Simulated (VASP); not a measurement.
# ErTe2 (Fm-3m) in VASP: single point with PBEsol

Aim: the single point of ErTe2 with PBEsol.

Everything below comes from runs of VASP 6.6.1. Logs are shortened: lines on timing, memory, paths and dates and some standing lists are left out, and cuts for length are marked.

### Step 1. The cell of the first run

The structure is cubic, space group Fm-3m (No. 225). The conventional cell has a = 7.271 Å, b = 7.271 Å, c = 7.271 Å, α = 90.00°, β = 90.00°, γ = 90.00°. Within 4.1 Å of Er (site symmetry m-3m) lie 8 Te at 3.15 Å. Te (site symmetry -43m) has 4 Er at 3.15 Å and 6 Te at 3.64 Å within 4.1 Å.

### Step 2. Single point, PBEsol, collinear spin, ferromagnetic start

Contents of INCAR:

```
PREC = Accurate
ENCUT = 520
EDIFF = 1E-6
ISMEAR = 0
SIGMA = 0.05
LREAL = False
LASPH = True
NELM = 150
ALGO = Normal
ISIF = 2
LWAVE = False
LCHARG = False
ISPIN = 2
MAGMOM = 2.8 0 0
LORBIT = 11
LMAXMIX = 6
GGA = PS
NBANDS = 28
```

Contents of KPOINTS:

```
Automatic mesh
0
Gamma
  8 8 8
```

Contents of POSCAR:

```
ErTe2
1.0
    0.0000000000      3.6356476345      3.6356476345
    3.6356476345      0.0000000000      3.6356476345
    3.6356476345      3.6356476345      0.0000000000
Er Te
1 2
Direct
    0.0000000000      0.0000000000      0.0000000000
    0.2500000000      0.2500000000      0.2500000000
    0.7500000000      0.7500000000      0.7500000000
```

Potentials or basis: VASP PAW PBE potentials, release 64 (Er, Te).

Launch:

```
$ cat potpaw_PBE.64/Er/POTCAR potpaw_PBE.64/Te/POTCAR > POTCAR
$ mpirun -np 1 vasp_std > vasp.out
```

OUTCAR:

```text
PREC = Accurate
   ENCUT = 520
   EDIFF = 1E-6
   ISMEAR = 0
   LREAL = False
   LASPH = True
   NELM = 150
   ISIF = 2
   ISPIN = 2
   LORBIT = 11
   GGA = PS

 ion  position               nearest neighbor table
   1  0.000  0.000  0.000-   3 3.15   3 3.15   3 3.15   2 3.15   3 3.15   2 3.15   2 3.15   2 3.15

   2  0.250  0.250  0.250-   1 3.15   1 3.15   1 3.15   1 3.15   3 3.64   3 3.64   3 3.64   3 3.64
                             3 3.64   3 3.64
   3  0.750  0.750  0.750-   1 3.15   1 3.15   1 3.15   1 3.15   2 3.64   2 3.64   2 3.64   2 3.64
                             2 3.64   2 3.64

  LATTYP: Found a face centered cubic cell.
 ALAT       =     7.2712952690

  Lattice vectors:

 A1 = (   0.0000000000,   3.6356476345,   3.6356476345)
 A2 = (   3.6356476345,   0.0000000000,   3.6356476345)
 A3 = (   3.6356476345,   3.6356476345,   0.0000000000)

Analysis of symmetry for initial positions (statically):
=====================================================================
 Subroutine PRICEL returns:
 Original cell was already a primitive cell.

 Routine SETGRP: Setting up the symmetry group for a
 face centered cubic supercell.

 Subroutine GETGRP returns: Found 48 space group operations
 (whereof 48 operations were pure point group operations)
 out of a pool of 48 trial point group operations.

The static configuration has the point symmetry O_h .

Analysis of symmetry for dynamics (positions and initial velocities):
=====================================================================
 Subroutine PRICEL returns:
 Original cell was already a primitive cell.

 Routine SETGRP: Setting up the symmetry group for a
 face centered cubic supercell.

 Subroutine GETGRP returns: Found 48 space group operations
 (whereof 48 operations were pure point group operations)
 out of a pool of 48 trial point group operations.

The dynamic configuration has the point symmetry O_h .

Analysis of structural, dynamic, and magnetic symmetry:
=====================================================================
 Subroutine PRICEL returns:
 Original cell was already a primitive cell.

 Routine SETGRP: Setting up the symmetry group for a
 face centered cubic supercell.

 Subroutine GETGRP returns: Found 48 space group operations
 (whereof 48 operations were pure point group operations)
 out of a pool of 48 trial point group operations.

The overall configuration has the point symmetry O_h .

 Subroutine INISYM returns: Found 48 space group operations
 (whereof 48 operations are pure point group operations),
 and found     1 'primitive' translations

----------------------------------------------------------------------------------------

                                     Primitive cell

  volume of cell :      96.1115

  direct lattice vectors                    reciprocal lattice vectors
     0.000000000  3.635647635  3.635647635    -0.137527079  0.137527079  0.137527079
     3.635647635  0.000000000  3.635647635     0.137527079 -0.137527079  0.137527079
     3.635647635  3.635647635  0.000000000     0.137527079  0.137527079 -0.137527079

  length of vectors
     5.141582193  5.141582193  5.141582193     0.238203889  0.238203889  0.238203889

  position of ions in fractional coordinates (direct lattice)
     0.000000000  0.000000000  0.000000000
     0.250000000  0.250000000  0.250000000
     0.750000000  0.750000000  0.750000000

  ion indices of the primitive-cell ions
   primitive index   ion index
                 1           1
                 2           2
                 3           3

----------------------------------------------------------------------------------------

 KPOINTS: Automatic mesh

Automatic generation of k-mesh.
 Grid dimensions read from file:
 generate k-points for:    8    8    8

 Generating k-lattice:

  Cartesian coordinates                     Fractional coordinates (reciprocal lattice)
    -0.017190885  0.017190885  0.017190885     0.125000000  0.000000000  0.000000000
     0.017190885 -0.017190885  0.017190885     0.000000000  0.125000000  0.000000000
     0.017190885  0.017190885 -0.017190885     0.000000000  0.000000000  0.125000000

  Length of vectors
     0.029775486  0.029775486  0.029775486

  Shift w.r.t. Gamma in fractional coordinates (k-lattice)
     0.000000000  0.000000000  0.000000000

 Subroutine IBZKPT returns following result:
 ===========================================

 Found     29 irreducible k-points:

 Following reciprocal coordinates:
            Coordinates               Weight
  0.000000  0.000000  0.000000      1.000000
  0.125000  0.000000  0.000000      8.000000
  0.250000  0.000000  0.000000      8.000000
  0.375000  0.000000  0.000000      8.000000
  0.500000  0.000000  0.000000      4.000000
  0.125000  0.125000  0.000000      6.000000
[... 16 lines left out ...]
  0.500000  0.250000  0.125000     48.000000
 -0.375000  0.250000  0.125000     24.000000
 [... further k-points ...]
   k-points           NKPTS =     29   k-points in BZ     NKDIM =     29   number of bands    NBANDS=     28
   number of dos      NEDOS =    301   number of ions     NIONS =      3
   total plane-waves  NPLWV =  64000
   dimension x,y,z NGX =    40 NGY =   40 NGZ =   40
   dimension x,y,z NGXF=    80 NGYF=   80 NGZF=   80
   ions per type =               1   2
   NGX,Y,Z   is equivalent  to a cutoff of  12.93, 12.93, 12.93 a.u.
   NGXF,Y,Z  is equivalent  to a cutoff of  25.87, 25.87, 25.87 a.u.
 SYSTEM =  unknown system
   PREC   = accura    normal or accurate (medium, high low for compatibility)
   ISTART =      0    job   : 0-new  1-cont  2-samecut
   ICHARG =      2    charge: 1-file 2-atom 10-const
   ISPIN  =      2    spin polarized calculation?
   LNONCOLLINEAR =      F non collinear calculations
   LSORBIT =      F    spin-orbit coupling
   LASPH  =      T    aspherical Exc in radial PAW
   ENCUT  =  520.0 eV  38.22 Ry    6.18 a.u.   9.56  9.56  9.56*2*pi/ulx,y,z
   NELM   =    150;   NELMIN=  2; NELMDL= -5     # of ELM steps
   EDIFF  = 0.1E-05   stopping-criterion for ELM
   LREAL  =      F    real-space projection
[... 7 lines left out ...]
   TEBEG  =    0.0;   TEEND  =   0.0 temperature during run
   PSTRESS=    0.0 pullay stress
   NELECT =      34.0000    total number of electrons
   NUPDOWN=      -1.0000    fix difference up-down
   EMIN   =  10.00;   EMAX   =-10.00  energy-range for DOS
   EFERMI =   0.00;   METHOD = LEGACY
   ISMEAR =     0;   SIGMA  =   0.05  broadening in eV -4-tet -1-fermi 0-gaus
   EFERMI_NEDOS =   21; number of points for ismear=-14 and -15
   IALGO  =     38    algorithm
   IMIX   =      4    mixing-type and parameters
     AMIX     =   0.40;   BMIX     =  1.00
     AMIX_MAG =   1.60;   BMIX_MAG =  1.00
  volume/ion in A,a.u.               =      32.04       216.20
  Fermi-wavevector in a.u.,A,eV,Ry     =   1.157824  2.187971 18.239389  1.340557
  Thomas-Fermi vector in A             =   2.294432
   LORBIT       =     11    0 simple, 1 ext, 2 COOP (PROOUT), +10 PAW based schemes
   GGA     = PS    functional components
   LHFCALC =     F    Hartree Fock is set to
   AEXX    =    0.0000 exact exchange contribution
   IVDW    =     0    specifies the selected vdW correction
   LEPSILON=     F    determine dielectric tensor
   LRPA    =     F    only Hartree local field effects (RPA)
 spin polarized calculation
 Gauss-broadening in eV      SIGMA  =   0.05
  energy-cutoff  :      520.00
  volume of cell :       96.11
 maximum number of plane-waves:      2637
 NGX is ok and might be reduce to    40
   NGX = 19   NGY = 19   NGZ = 19

 number of electron      34.0000012 magnetization       2.6040233

 Free energy of the ion-electron system (eV)
  ---------------------------------------------------
  ext. energy  EPLUGINS =         0.00000000
  ---------------------------------------------------
  free energy    TOTEN  =       -15.01380001 eV

  energy without entropy =      -14.98628467  energy(sigma->0) =      -15.00004234

 E-fermi :   4.4043     XC(G=0):  -9.5445

 val. band max:        4.4036205194   @ k =   0.5000   0.5000   0.0000
 cond. band min:       4.4043543061   @ k =  -0.2500   0.1250   0.0000
 fundamental gap:      0.0007337867
 Fermi energy:         4.4043191336

 spin component 1

 k-point     1 :       0.0000    0.0000    0.0000
  band No.  band energies     occupation
      1     -44.8394      1.00000
      2     -18.9028      1.00000
      3     -18.9028      1.00000
      4     -18.9028      1.00000
      5      -7.4614      1.00000
      6      -4.7757      1.00000
[... 20 lines left out ...]
     27      11.0829      0.00000
     28      11.0832      0.00000
[... 683 lines left out ...]
 k-point    24 :      -0.3750    0.2500    0.1250
  band No.  band energies     occupation
      1     -44.8391      1.00000
      2     -18.9268      1.00000
      3     -18.9142      1.00000
      4     -18.9082      1.00000
      5      -6.1968      1.00000
      6      -6.0550      1.00000
[... 20 lines left out ...]
     27      12.7230      0.00000
     28      12.7913      0.00000

 [... further k-points ...]

 spin component 2

 k-point     1 :       0.0000    0.0000    0.0000
  band No.  band energies     occupation
      1     -43.7449      1.00000
      2     -18.1346      1.00000
      3     -18.1346      1.00000
      4     -18.1346      1.00000
      5      -7.4350      1.00000
      6      -4.7558      1.00000
[... 20 lines left out ...]
     27      11.3552      0.00000
     28      11.3553      0.00000
[... 683 lines left out ...]
 k-point    24 :      -0.3750    0.2500    0.1250
  band No.  band energies     occupation
      1     -43.7446      1.00000
      2     -18.1632      1.00000
      3     -18.1481      1.00000
      4     -18.1409      1.00000
      5      -6.1716      1.00000
      6      -6.0239      1.00000
[... 20 lines left out ...]
     27      12.8110      0.00000
     28      12.9033      0.00000

 [... further k-points ...]

------------------------ aborting loop because EDIFF is reached ----------------------------------------

  FORCE on cell =-STRESS in cart. coord.  units (eV):
  Direction    XX          YY          ZZ          XY          YZ          ZX
  --------------------------------------------------------------------------------------
  -------------------------------------------------------------------------------------
  Total       -0.0366091     -0.0366091     -0.0366091      0.0000000     -0.0000000      0.0000000
  in kB       -0.6102725     -0.6102725     -0.6102725      0.0000000     -0.0000000      0.0000000
  external PRESSURE =      -0.6102725 kB  Pullay stress =       0.0000000 kB

 VOLUME and BASIS-vectors are now :
 -----------------------------------------------------------------------------
  energy-cutoff  :      520.00
  volume of cell :       96.11
      direct lattice vectors                 reciprocal lattice vectors
     0.000000000  3.635647635  3.635647635    -0.137527079  0.137527079  0.137527079
     3.635647635  0.000000000  3.635647635     0.137527079 -0.137527079  0.137527079
     3.635647635  3.635647635  0.000000000     0.137527079  0.137527079 -0.137527079

 POSITION                                       TOTAL-FORCE (eV/Angst)
 -----------------------------------------------------------------------------------
      0.00000      0.00000      0.00000        -0.000000      0.000000      0.000000
      1.81782      1.81782      1.81782        -0.000000      0.000000     -0.000000
      5.45347      5.45347      5.45347         0.000000     -0.000000      0.000000
 -----------------------------------------------------------------------------------
    total drift:                               -0.000000      0.000000      0.000000

  FREE ENERGIE OF THE ION-ELECTRON SYSTEM (eV)
  ---------------------------------------------------
  free  energy   TOTEN  =       -15.0138000110 eV

  energy  without entropy=      -14.9862846675  energy(sigma->0) =      -15.00004234

 total charge

# of ion       s       p       d       f       tot
--------------------------------------------------
    1        2.067   5.773   0.395  11.340  19.575
    2        1.384   1.992   0.024   0.000   3.400
    3        1.384   1.992   0.024   0.000   3.400
--------------------------------------------------
tot          4.834   9.757   0.443  11.340  26.375

 magnetization (x)

# of ion       s       p       d       f       tot
--------------------------------------------------
    1        0.002  -0.017   0.033   2.482   2.500
    2        0.002   0.011   0.001   0.000   0.014
    3        0.002   0.011   0.001   0.000   0.014
--------------------------------------------------
tot          0.006   0.005   0.035   2.482   2.528
```

Wall time 5.9 min (1 thread of Intel Xeon Platinum 8259CL at 2.50GHz (Skylake/Cascade Lake), shared host); peak memory 0.38 GiB.

Results:

```
Free energy                                           : -15.0138 eV
Pressure                                              : -0.1 GPa
Net moment                                            : 2.60 μB per cell
Site moments                                          : Er +2.50; Te +0.01 μB
Valence electrons inside the program's atomic spheres : Er 19.57; Te 3.40
```

Caveat: the magnetic or orbital state may not be the lowest; the PAW data sets were made with another functional, which shifts forces and pressure a little; spin-orbit coupling is left out, which moves the levels of the heavy elements; without U or exact exchange the f levels are misplaced, which can shift volumes. The state reached can hang on the start; a lower one may exist.
